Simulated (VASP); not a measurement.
# VP2 (P-3m1) in VASP: relaxation of shape and atoms at fixed volume with PBEsol

Aim: the relaxation of shape and atoms at fixed volume of VP2 with PBEsol.

Everything below comes from runs of VASP 6.6.1. Logs are shortened: lines on timing, memory, paths and dates and some standing lists are left out, and cuts for length are marked.

## 1. The cell of the first run

The structure is trigonal, space group P-3m1 (No. 164). The conventional cell has a = 2.999 Å, b = 2.999 Å, c = 5.230 Å, α = 90.00°, β = 90.00°, γ = 120.00°. V (site symmetry -3m) has 6 P at 2.40 Å and 6 V at 3.00 Å within 3.2 Å. P (site symmetry 3m) has 3 V at 2.40 Å and 9 P at 2.58 to 3.00 Å within 3.2 Å.

## 2. Relaxation of shape and atoms at fixed volume, PBEsol, collinear spin (13.57 Å³/atom)

Input file INCAR:

```
SYSTEM = VP2
ALGO = Normal
EDIFF = 1E-6
EDIFFG = -0.01
ENCUT = 600
GGA = PS
IBRION = 2
ISIF = 4
ISMEAR = 0
ISPIN = 2
LASPH = .True.
LCHARG = .False.
LMAXMIX = 4
LORBIT = 11
LREAL = .False.
LWAVE = .False.
MAGMOM = 0.05 0 0
NELM = 150
NSW = 60
PREC = Accurate
SIGMA = 0.05
```

Input file KPOINTS:

```
k-points
0
Gamma
  12 12 6
  0 0 0
```

Input file POSCAR:

```
VP2
1.0
    2.9986396778      0.0000000000      0.0000000000
   -1.4993198389      2.5968981378      0.0000000000
    0.0000000000      0.0000000000      5.2296531641
V P
1 2
Direct
    0.0000000000      0.0000000000      0.0000000000
    0.3333333333      0.6666666667      0.3169324872
    0.6666666667      0.3333333333      0.6830675128
```

Potentials or basis: VASP PAW PBE potentials, release 64 (V_sv, P).

Started as:

```bash
> cat potpaw_PBE.64/V_sv/POTCAR potpaw_PBE.64/P/POTCAR > POTCAR
> mpirun -np 1 vasp_std > vasp.out
```

OUTCAR:

```text
SYSTEM = VP2
   EDIFF = 1E-6
   EDIFFG = -0.01
   ENCUT = 600
   GGA = PS
   IBRION = 2
   ISIF = 4
   ISMEAR = 0
   ISPIN = 2
   LASPH = .True.
   LORBIT = 11
   LREAL = .False.
   NELM = 150
   NSW = 60
   PREC = Accurate

 ion  position               nearest neighbor table
   1  0.000  0.000  0.000-   2 2.40   3 2.40   3 2.40   2 2.40   3 2.40   2 2.40
   2  0.333  0.667  0.317-   1 2.40   1 2.40   1 2.40   3 2.58   3 2.58   3 2.58
   3  0.667  0.333  0.683-   1 2.40   1 2.40   1 2.40   2 2.58   2 2.58   2 2.58

  LATTYP: Found a hexagonal cell.
 ALAT       =     2.9986396778
 C/A-ratio  =     1.7440085259

  Lattice vectors:

 A1 = (   2.9986396778,   0.0000000000,   0.0000000000)
 A2 = (  -1.4993198389,   2.5968981378,   0.0000000000)
 A3 = (   0.0000000000,   0.0000000000,   5.2296531641)

Analysis of symmetry for initial positions (statically):
=====================================================================
 Subroutine PRICEL returns:
 Original cell was already a primitive cell.

 Routine SETGRP: Setting up the symmetry group for a
 hexagonal supercell.

 Subroutine GETGRP returns: Found 12 space group operations
 (whereof 12 operations were pure point group operations)
 out of a pool of 24 trial point group operations.

The static configuration has the point symmetry D_3d.

Analysis of symmetry for dynamics (positions and initial velocities):
=====================================================================
 Subroutine PRICEL returns:
 Original cell was already a primitive cell.

 Routine SETGRP: Setting up the symmetry group for a
 hexagonal supercell.

 Subroutine GETGRP returns: Found 12 space group operations
 (whereof 12 operations were pure point group operations)
 out of a pool of 24 trial point group operations.

The dynamic configuration has the point symmetry D_3d.

Analysis of structural, dynamic, and magnetic symmetry:
=====================================================================
 Subroutine PRICEL returns:
 Original cell was already a primitive cell.

 Routine SETGRP: Setting up the symmetry group for a
 hexagonal supercell.

 Subroutine GETGRP returns: Found 12 space group operations
 (whereof 12 operations were pure point group operations)
 out of a pool of 24 trial point group operations.

The overall configuration has the point symmetry D_3d.

 Subroutine INISYM returns: Found 12 space group operations
 (whereof 12 operations are pure point group operations),
 and found     1 'primitive' translations

----------------------------------------------------------------------------------------

                                     Primitive cell
[... 127 lines left out ...]
  energy-cutoff  :      600.00
  volume of cell :       40.72
 maximum number of plane-waves:      1392
   NGX = 11   NGY = 11   NGZ = 21

--------------------------------------- Ionic step        1  -------------------------------------------

 number of electron      23.0000006 magnetization       0.0000338

 number of electron      23.0000006 magnetization      -0.0000037

 Free energy of the ion-electron system (eV)
  ---------------------------------------------------
  ext. energy  EPLUGINS =         0.00000000
  ---------------------------------------------------
  free energy    TOTEN  =       -22.42723036 eV

  energy without entropy =      -22.42476237  energy(sigma->0) =      -22.42599637

------------------------ aborting loop because EDIFF is reached ----------------------------------------

  FORCE on cell =-STRESS in cart. coord.  units (eV):
  Direction    XX          YY          ZZ          XY          YZ          ZX
  --------------------------------------------------------------------------------------
  -------------------------------------------------------------------------------------
  Total       -1.2568341     -1.2568341     -1.4811475      0.0000000      0.0000000      0.0000000
  in kB      -49.4466033    -49.4466033    -58.2715802      0.0000000      0.0000000      0.0000000
  external PRESSURE =     -52.3882622 kB  Pullay stress =       0.0000000 kB
[... 143 lines left out ...]
 number of electron      23.0000006 magnetization      -0.0000000

 number of electron      23.0000006 magnetization       0.0000000

 Free energy of the ion-electron system (eV)
  ---------------------------------------------------
  ext. energy  EPLUGINS =         0.00000000
  ---------------------------------------------------
  free energy    TOTEN  =       -22.42892875 eV

  energy without entropy =      -22.42612547  energy(sigma->0) =      -22.42752711

 E-fermi :   9.8095     XC(G=0): -12.1570

 val. band max:        9.8089111512   @ k =   0.0833   0.0833   0.5000
 cond. band min:       9.8133980466   @ k =   0.4167   0.0833   0.3333
 fundamental gap:      0.0044868955
 Fermi energy:         9.8095189534

 spin component 1

 k-point     1 :       0.0000    0.0000    0.0000
  band No.  band energies     occupation
      1     -53.7873      1.00000
      2     -27.7404      1.00000
      3     -27.6885      1.00000
      4     -27.6885      1.00000
      5      -4.8551      1.00000
      6      -0.2620      1.00000
      7       2.9193      1.00000
      8       8.8815      1.00000
      9       8.8815      1.00000
     10       9.5198      1.00000
     11      10.5983      0.00000
     12      10.5983      0.00000
     13      13.8290      0.00000
     14      13.8290      0.00000
[... 403 lines left out ...]
      4     -27.7038      1.00000
      5      -4.1932      1.00000
      6      -0.3471      1.00000
      7       4.0818      1.00000
      8       7.9479      1.00000
      9       8.9362      1.00000
     10       9.0101      1.00000
     11       9.3966      1.00000
     12      10.3474      0.00000
     13      11.0917      0.00000
     14      12.7304      0.00000
     15      13.8868      0.00000

 [... further k-points ...]

 spin component 2

 k-point     1 :       0.0000    0.0000    0.0000
  band No.  band energies     occupation
      1     -53.7873      1.00000
      2     -27.7404      1.00000
      3     -27.6885      1.00000
      4     -27.6885      1.00000
      5      -4.8551      1.00000
      6      -0.2620      1.00000
      7       2.9193      1.00000
      8       8.8815      1.00000
      9       8.8815      1.00000
     10       9.5198      1.00000
     11      10.5983      0.00000
     12      10.5983      0.00000
     13      13.8290      0.00000
     14      13.8290      0.00000
[... 445 lines left out ...]
  FREE ENERGIE OF THE ION-ELECTRON SYSTEM (eV)
  ---------------------------------------------------
  free  energy   TOTEN  =       -22.4289287513 eV

  energy  without entropy=      -22.4261254728  energy(sigma->0) =      -22.42752711

 reached required accuracy - stopping structural energy minimisation

 total charge

# of ion       s       p       d       tot
------------------------------------------
    1        2.257   6.251   3.240  11.748
    2        1.071   1.345   0.000   2.416
    3        1.071   1.345   0.000   2.416
--------------------------------------------------
tot          4.398   8.941   3.240  16.579

 magnetization (x)

# of ion       s       p       d       tot
------------------------------------------
    1       -0.000  -0.000  -0.000  -0.000
    2       -0.000   0.000   0.000   0.000
    3       -0.000   0.000   0.000   0.000
--------------------------------------------------
tot         -0.000   0.000  -0.000  -0.000
```

OSZICAR:

```text
N       E                     dE             d eps       ncg     rms          rms(c)
DAV:   1     0.181300800283E+03    0.18130E+03   -0.12512E+04  6000   0.167E+03
DAV:   2    -0.131567445140E+02   -0.19446E+03   -0.19275E+03  6168   0.424E+02
DAV:   3    -0.245311368539E+02   -0.11374E+02   -0.10807E+02  8198   0.848E+01
[... 36 lines left out ...]
DAV:   1    -0.224292222880E+02   -0.37535E-03   -0.21859E-02  6602   0.178E+00    0.146E-01
DAV:   2    -0.224292310484E+02   -0.87604E-05   -0.53635E-03  7990   0.572E-01    0.180E-01
DAV:   3    -0.224289641456E+02    0.26690E-03   -0.24049E-03  7902   0.368E-01    0.496E-02
DAV:   4    -0.224289297481E+02    0.34398E-04   -0.14033E-04  7542   0.100E-01    0.903E-03
DAV:   5    -0.224289287513E+02    0.99680E-06   -0.54115E-06  6812   0.253E-02
   5 F= -.22428929E+02 E0= -.22427527E+02  d E =-.354493E-03  mag=    -0.0000
```

CONTCAR:

```text
VP2
   1.00000000000000
     2.9986796940801117    0.0000000000000000    0.0000000000000000
    -1.4993398470400559    2.5969327929113208    0.0000000000000000
     0.0000000000000000    0.0000000000000000    5.2295135894342195
  V               P
     1     2
Direct
     0.0000000000000000    0.0000000000000000    0.0000000000000000
     0.3333333332999970    0.6666666667000030    0.3146111049819462
     0.6666666667000030    0.3333333332999970    0.6853888950180539

  0.00000000E+00  0.00000000E+00  0.00000000E+00
  0.00000000E+00  0.00000000E+00  0.00000000E+00
  0.00000000E+00  0.00000000E+00  0.00000000E+00
```

It took 1.9 min on 1 thread of Intel Xeon 6975P-C (Granite Rapids), shared host; peak memory 0.26 GiB.

What came out:

```yaml
Free_energy: -22.4289 eV
Energy_gained_by_relaxing: 0.6 meV/atom
Ionic_steps: 5
Pressure_after_relaxing: -4.6 GPa
Net_moment: 0.00 μB per cell
Valence_electrons_inside_the_program's_atomic_spheres: V 11.75; P 2.42
```

Step by step:
| step | energy change (eV) | largest force (eV/Å) | pressure (GPa) | volume (Å³) |
| --- | --- | --- | --- | --- |
| 1 | 0.0000 | 0.1392 | -5.24 | 40.72 |
| 2 | -0.0013 | 0.0401 | -4.78 | 40.72 |
| 3 | -0.0013 | 0.0291 | -4.70 | 40.72 |
| 4 | -0.0016 | 0.0132 | -4.64 | 40.72 |
| 5 | -0.0017 | 0.0002 | -4.57 | 40.72 |

Final structure:
```xyz
3
Lattice="2.9987 0.0000 0.0000 -1.4993 2.5969 0.0000 0.0000 0.0000 5.2295" Properties=species:S:1:pos:R:3 pbc="T T T"
V     0.0000    0.0000    0.0000
P     0.0000    1.7313    1.6453
P     1.4993    0.8656    3.5843
```

Caveat: the PAW data sets were made with another functional, which shifts forces and pressure a little.
